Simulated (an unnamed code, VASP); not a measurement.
# Cross-check of Zr2CO2 between VASP and the unnamed code

Aim: how closely do two programs agree when they are given the same cell, functional and k mesh? Of the first pair: The structure shown is the start of the unnamed-code relaxation below; VASP solves that cell, so the two are compared at the walk's first step.

Main program and level: unnamed code; plane waves, with VASP 6.6.1 beside it; PBE with D3(BJ).

**1. The structure**

The cell holds 5 atoms: 1 C, 2 Zr and 2 O. Cell: a = 3.310 Å, b = 3.310 Å, c = 36.200 Å, α = 90.0°, β = 90.0°, γ = 120.0°. It derives from C1O2Zr2. Vacuum lies along c.

**2. The unnamed code: relaxation, PBE with D3(BJ)**

The unnamed code runs on its default PAW (the set named soft_2) files.

The two programs are compared at the cell with which this relaxation starts, whose forces are those of its first step.

input.yaml

```yaml
crystal:
  lattice:
    - [3.31, 0.0, 0.0]
    - [-1.655, 2.8665440865, 0.0]
    - [0.0, 0.0, 36.2]
  atoms:
    - { symbol: C, position: [0.0, 0.0, 0.5] }
    - { symbol: Zr, position: [0.3333333333, 0.6666666667, 0.5359116022] }
    - { symbol: Zr, position: [0.6666666667, 0.3333333333, 0.4640883978] }
    - { symbol: O, position: [0.6666666667, 0.3333333333, 0.5621546961] }
    - { symbol: O, position: [0.3333333333, 0.6666666667, 0.4378453039] }
  periodic: [true, true, false]
kpoints:
  mp_grid: { grid: [9, 9, 1] }
hamiltonian:
  xc: pbe
  dispersion: d3bj
scf:
  occupations: { method: fermi_dirac, width: 0.02 }
relax:
  f_tol: 0.01
  max_steps: 100
  cell: {}
```

On the command line:

```bash
$ dft run input.yaml --threads 4 --pin off --max-ram 17510MiB --backend cpu --events-out ev --progress --plain --runs-dir out
```

Numbers of over 12 decimals in the logs are rounded to 6 here.

The log of the run:

```text
Engine: dft, aarch64-unknown-linux-gnu
Pseudopotentials: kind: paw
Pseudopotential: C, paw, valence charge 4, recommended cutoff 420 eV (normal), C.paw
Pseudopotential: Zr, paw, valence charge 12, recommended cutoff 420 eV (normal), Zr.paw
Pseudopotential: O, paw, valence charge 6, recommended cutoff 420 eV (normal), O.paw
Functional definition: PBE
  parameter kappa = 0.804
  parameter beta = 0.066725
  exchange = pbe_x(kappa = kappa, mu = beta*pi^2/3)
  correlation = pbe_c(beta = beta)
Crystal: 5 atoms, lattice volume = 343.475 Å³
Basis set: ecut = 420 eV, 6829 PW (Γ), exchange–correlation on 48×48×486 points (8 copies of the dense FFT grid, shifted against one another)
Bands: 25, of which v1, the nominal top of the filled ones, is band 20 counted from 1 (19 counted from 0)
Symmetry: 12 space group operations
Space group: P-3m1 (ITA 164), of the structure as read, at distance tolerance 7.0e-5 Å
k-points: 12 of 81
Non-local potential: C, projectors of the file, l = 0: 2, l = 1: 2, l = 2: 1
Non-local potential: Zr, projectors of the file, l = 0: 3, l = 1: 2, l = 2: 2, l = 3: 2
Non-local potential: O, projectors of the file, l = 0: 2, l = 1: 2, l = 2: 1
PAW form: soft (Blöchl's): semilocal exchange-correlation on the pseudo side does not see the compensation charge
PAW one-centre angular grid: C, 110 points (default); XC on 64 Gauss nodes
PAW one-centre angular grid: Zr, 590 points (default); XC on 64 Gauss nodes
PAW one-centre angular grid: O, 110 points (default); XC on 64 Gauss nodes
Initial density: superposition of atomic densities (neutral atoms: chi_scale 0, normalization atom), corrected by the library's trained network
Initial wavefunctions: pseudopotential atomic-orbital guess
Functional: x = pbe(κ = 0.804, μ = 0.219515), c = pbe(β = 0.066725)
SCF iter   1: F=—  HF=-9760.492468 eV  |F-HF|=—  |Δ(HF+E_count)|=         —  Δρ=2.13e-3  dr2=1.67e-2  ethr=1.77e-3  ⟨swp⟩=12.8  Hψ=2197  notcnv=0
preconditioner: auto → Resta (q_TF=auto, 1.907 Å⁻¹)  ε∞=2.1  [insulator: Δε(μ)=1.228 eV  Ē_g=9.490 eV  σ=0.020 eV  W_gap=1.00  n_scr=20 (ndim 8)  ℏωp=9.8 eV  f_vac=0.790  D(μ)=0.00/eV (n_scr^D=0)  ε∞_Penn≈2.1  vacuum switching on, ρ_ref=6.5e-3 e/Å³]
SCF iter   2: F=—  HF=-9760.490399 eV  |F-HF|=—  |Δ(HF+E_count)|=   2.07e-3  Δρ=1.03e-3  dr2=4.54e-3  ethr=4.16e-5  ⟨swp⟩=3.4  Hψ=768  notcnv=0  defer=12
SCF iter   3: F=—  HF=-9760.490543 eV  |F-HF|=—  |Δ(HF+E_count)|=   1.44e-4  Δρ=6.20e-4  dr2=1.53e-3  ethr=1.13e-5  ⟨swp⟩=3.5  Hψ=659  notcnv=0  defer=12
SCF iter   4: F=—  HF=-9760.491098 eV  |F-HF|=—  |Δ(HF+E_count)|=   5.55e-4  Δρ=2.54e-4  dr2=2.06e-4  ethr=3.83e-6  ⟨swp⟩=2.6  Hψ=547  notcnv=0  defer=12
SCF iter   5: F=—  HF=-9760.491193 eV  |F-HF|=—  |Δ(HF+E_count)|=   9.49e-5  Δρ=8.02e-5  dr2=1.59e-5  ethr=5.14e-7  ⟨swp⟩=3.1  Hψ=571  notcnv=0  defer=12
SCF iter   6: F=—  HF=-9760.491283 eV  |F-HF|=—  |Δ(HF+E_count)|=   9.05e-5  Δρ=2.12e-5  dr2=1.03e-6  ethr=3.97e-8  ⟨swp⟩=3.2  Hψ=622  notcnv=0  defer=12
SCF iter   7: F=-9760.491284 eV  HF=-9760.491284 eV  |F-HF|=1.48e-7  |Δ(HF+E_count)|=   7.29e-7  Δρ=5.24e-6  dr2=7.58e-8  ethr=2.50e-10  ⟨swp⟩=5.7  Hψ=1833  notcnv=0
SCF 1 converged in 7 iterations: F = -9760.491284 eV  dr2 = 7.58e-8
  greatest PAW one-centre occupation: 0.995 electrons in one spin orbital (limit 2), on the Zr atom at site 2 (counted from 0), in its partial waves of l = 0
relax step   1: F+E_penalty+E_count = -9760.49128412 eV  Δ(F+E_penalty+E_count) = +0.000e0 eV  max|allowed force component| = 2.405e0 eV/Å  Δτ_max = 0.0000 Å  P = -0.816 N/m  Ω = 343.475 Å³  fix = [c, alpha, beta]  reactions: c -0.000 N/m  (7 SCF iters, dr2 threshold 1.00e-7 eV, accepted)
[...]
relax step   6: F+E_penalty+E_count = -9760.69532642 eV  Δ(F+E_penalty+E_count) = -2.123e-4 eV  max|allowed force component| = 2.329e-3 eV/Å  Δτ_max = 0.0018 Å  P = -0.018 N/m  Ω = 339.686 Å³  energy of the carried Pulay correction = +1.993e-3 eV  fix = [c, alpha, beta]  reactions: c -0.000 N/m  (6 SCF iters, dr2 threshold 5.92e-8 eV, accepted)
[...]
relax step   7: F+E_penalty+E_count = -9760.69347847 eV  Δ(F+E_penalty+E_count) = +1.848e-3 eV  max|allowed force component| = 2.618e-3 eV/Å  Δτ_max = 0.0000 Å  P = -0.052 N/m  Ω = 339.686 Å³  fix = [c, alpha, beta]  reactions: c -0.000 N/m  stress off target by 5.25e-2 N/m on what of the cell is left free  SCF on the basis re-selected at this cell (its energy is not comparable with the rows above)  (7 SCF iters)
[...]
relax step   8: F+E_penalty+E_count = -9760.69353233 eV  Δ(F+E_penalty+E_count) = -5.386e-5 eV  max|allowed force component| = 1.179e-5 eV/Å  Δτ_max = 0.0001 Å  P = -0.001 N/m  Ω = 339.595 Å³  energy of the carried Pulay correction = +4.943e-5 eV  fix = [c, alpha, beta]  reactions: c -0.000 N/m  (4 SCF iters, dr2 threshold 3.28e-9 eV, accepted)
[...]
relax step   9: F+E_penalty+E_count = -9760.69342400 eV  Δ(F+E_penalty+E_count) = +1.083e-4 eV  max|allowed force component| = 3.424e-5 eV/Å  Δτ_max = 0.0000 Å  P = -0.002 N/m  Ω = 339.595 Å³  fix = [c, alpha, beta]  reactions: c -0.000 N/m  stress off target by 2.30e-3 N/m on what of the cell is left free  SCF on the basis re-selected at this cell (its energy is not comparable with the rows above)  (5 SCF iters)
basis re-selected at this cell: Δ(F+E_penalty+E_count) = +1.083e-4 eV, ΔP = -0.001 N/m vs the last step (what re-selecting the basis moved, of the pressure what is left beyond the Pulay correction that the steps carried, after the strain that the cell walked since its last selection, with what the two solves' SCF thresholds leave and, on support functions, any second-order correction that the steps lacked; it is no m [...]
SCF converged after 5 iterations
Free energy (F): -9760.693424 eV
Harris-Foulkes:  -9760.693424 eV  (|F-HF|=2.18e-11)
Internal energy: -9760.693424 eV  (E = F + TS)
E sigma→0 (E₀):  -9760.693424 eV
Fermi energy:    -4.901923 eV
--- Per-component energies (eV) ---
  E_band       = -884.222949
  E_kinetic    = 1108.991103
  E_local      = -110825.768602  (includes V_loc(G=0)·N_el)
  E_nonlocal   = 275.551950
  E_hartree    = 54713.217354
  E_xc         = -522.608389
  E_vxc        = -634.394060  (∫ρ·V_xc dr)
  E_paw        = -6320.557831  (= ΣΔE_a)
  E_vpaw       = -235.042818  (= ΣTr[D̂ρ^β])
  E_aug_tail   = 0.004968  (compensation charges beyond the density's cutoff)
  E_ewald      = 51811.528675
  E_disp       = -1.052651  (pairwise vdW)
  E_smearing   = -0.000000  (= −TS)
  E_closure    = -0.000000  (closes the sum)
  Σ components = -9760.693424   (vs F -9760.693424, Δ=0.00e0)
--- Forces (eV/Å), atoms counted from 1 ---
  atom   1  C      0.00000000     0.00000000     0.00000000
  atom   2  Zr     0.00000000    -0.00000000    -0.00001761
  atom   3  Zr     0.00000000     0.00000000     0.00001761
  atom   4  O      0.00000000    -0.00000000     0.00003424
  atom   5  O      0.00000000     0.00000000    -0.00003424
  max |Σ_I F_I| component: 3.70e-17 eV/Å
--- 2D stress c σ (N/m, compression-positive) ---
       -0.002305       0.000000       0.000000
        0.000000      -0.002305      -0.000000
        0.000000      -0.000000      -0.000000
  P = ½ c Tr σ = -0.0023 N/m
--- Relaxed structure (7 steps of the walk, 6 accepted, 2 SCFs on fresh bases) ---
  F+E_penalty+E_count = -9760.69342400 eV   max|allowed force component| = 3.424e-5 eV/Å   (the final SCF, on the basis selected at the relaxed cell)
  cell:  # Å, volume = 339.5946 Å³
    - [3.291250, 0, 0]
    - [-1.645625, 2.850306, 0]
    - [0, 0, 36.2]
  atoms:
    - { symbol: C, position: [0, 0, 0.5] }
    - { symbol: Zr, position: [0.333333, 0.666667, 0.538517] }
    - { symbol: Zr, position: [0.666667, 0.333333, 0.461483] }
    - { symbol: O, position: [0.666667, 0.333333, 0.564051] }
    - { symbol: O, position: [0.333333, 0.666667, 0.435949] }
```

Wall time 17 s (4 threads of Arm Neoverse V1, shared host); peak memory 0.68 GiB.

The column dr2 measures how far the density is from self-consistency, as an energy; F and HF (Harris–Foulkes) agree once it is small.

**3. VASP: single point, PBE with D3(BJ), start cell, pair 1**

The same cell, functional, mesh and smearing now go to VASP, with its own data sets.

Lines of VASP's logs that name or quote its potential files are left out.

INCAR

```
SYSTEM = Zr2CO2
PREC = Accurate
ENCUT = 520
EDIFF = 1E-06
NELM = 120
ISMEAR = -1
SIGMA = 0.02
LREAL = .FALSE.
ALGO = Normal
GGA = PE
IVDW = 12
NBANDS = 26
LASPH = .TRUE.
LORBIT = 11
LWAVE = .FALSE.
LCHARG = .FALSE.
ISIF = 2
LDIPOL = .TRUE.
IDIPOL = 3
DIPOL = 0.5 0.5 0.5
LVHAR = .TRUE.
GGA_COMPAT = .FALSE.
EFERMI = MIDGAP
NELMDL = -8
KPAR = 2
```

POSCAR

```
Zr2CO2
1.0
    3.3100000000      0.0000000000      0.0000000000
   -1.6550000000      2.8665440000      0.0000000000
    0.0000000000      0.0000000000     36.2000000000
C Zr O
1 2 2
Direct
    0.0000000000      0.0000000000      0.5000000000
    0.3333332752      0.6666665504      0.5359116022
    0.6666667248      0.3333334496      0.4640883978
    0.6666667248      0.3333334496      0.5621546961
    0.3333332752      0.6666665504      0.4378453039
```

KPOINTS

```
Automatic mesh
0
Gamma
9 9 1
0 0 0
```

PAW data sets: C, Zr_sv and O (PBE family, release 64).

On the command line:

```bash
$ mpirun -np 2 vasp_std
```

The log of the run:

```text
[banner, memory and clock lines left out]
running    2 mpi-ranks, on    1 nodes
 distrk:  each k-point on    1 cores,    2 groups
 distr:  one band on    1 cores,    1 groups

 POSCAR found type information on POSCAR C ZrO
 POSCAR found :  3 types and       5 ions
 LDA part: xc-table for (Slater+PW92), standard interpolation
 POSCAR, INCAR and KPOINTS ok, starting setup
 FFT: planning ... GRIDC
 FFT: planning ... GRID_SOFT
 FFT: planning ... GRID
 WAVECAR not read
 entering main loop
       N       E                     dE             d eps       ncg     rms          rms(c)
DAV:   1     0.400145108053E+03    0.40015E+03   -0.18786E+04   808   0.121E+03
DAV:   2    -0.191049662094E+01   -0.40206E+03   -0.39400E+03   840   0.333E+02
DAV:   3    -0.543907344877E+02   -0.52480E+02   -0.52203E+02   942   0.111E+02
DAV:   4    -0.570051441484E+02   -0.26144E+01   -0.26098E+01   988   0.238E+01
DAV:   5    -0.571267318138E+02   -0.12159E+00   -0.12157E+00   960   0.346E+00
DAV:   6    -0.571279108124E+02   -0.11790E-02   -0.11790E-02   944   0.456E-01
DAV:   7    -0.571279383266E+02   -0.27514E-04   -0.27513E-04   912   0.619E-02
DAV:   8    -0.571279389575E+02   -0.63090E-06   -0.63071E-06   928   0.101E-02    0.336E+01
DAV:   9    -0.473944903816E+02    0.97334E+01   -0.64583E+01   724   0.425E+01    0.139E+01
DAV:  10    -0.472513996630E+02    0.14309E+00   -0.62752E+00   808   0.147E+01    0.749E+00
DAV:  11    -0.471558138099E+02    0.95586E-01   -0.91319E-01   832   0.613E+00    0.120E+00
DAV:  12    -0.471457296392E+02    0.10084E-01   -0.11533E-01   858   0.221E+00    0.571E-01
DAV:  13    -0.471407539239E+02    0.49757E-02   -0.20157E-02   854   0.102E+00    0.215E-01
DAV:  14    -0.471396213577E+02    0.11326E-02   -0.41097E-03   878   0.372E-01    0.726E-02
[...]
DAV:  19    -0.471400089729E+02   -0.19341E-03   -0.28687E-05   740   0.214E-02    0.595E-03
DAV:  20    -0.471401308921E+02   -0.12192E-03   -0.43564E-06   642   0.103E-02    0.340E-03
DAV:  21    -0.471402655924E+02   -0.13470E-03   -0.68118E-06   614   0.720E-03    0.158E-03
DAV:  22    -0.471403090187E+02   -0.43426E-04   -0.13475E-06   630   0.422E-03    0.677E-04
DAV:  23    -0.471403369209E+02   -0.27902E-04   -0.12148E-06   606   0.281E-03    0.755E-04
DAV:  24    -0.471403475110E+02   -0.10590E-04   -0.34419E-07   562   0.190E-03    0.175E-04
DAV:  25    -0.471403502102E+02   -0.26992E-05   -0.52070E-08   394   0.825E-04    0.221E-04
DAV:  26    -0.471403511838E+02   -0.97357E-06   -0.19145E-08   344   0.541E-04
   1 F= -.48201806E+02 E0= -.48201806E+02  d E =-.138110E-13
```

(Continued in part 2 of 2.)

[Lines on the potential files, build, host, timing and source positions are cut from VASP's logs without a mark.]

[Logs are printed without paths, hosts, clocks, repeated set-up lines and the standing remarks that a program may print on its own settings, such as how far it seeks lower states.]

[Hosts, paths, dates, database ids (printed as entryN), source tags and the programs' standing remarks are cut or masked in the printed files.]

[VASP runs that did not converge can be left out without a line of their own.]
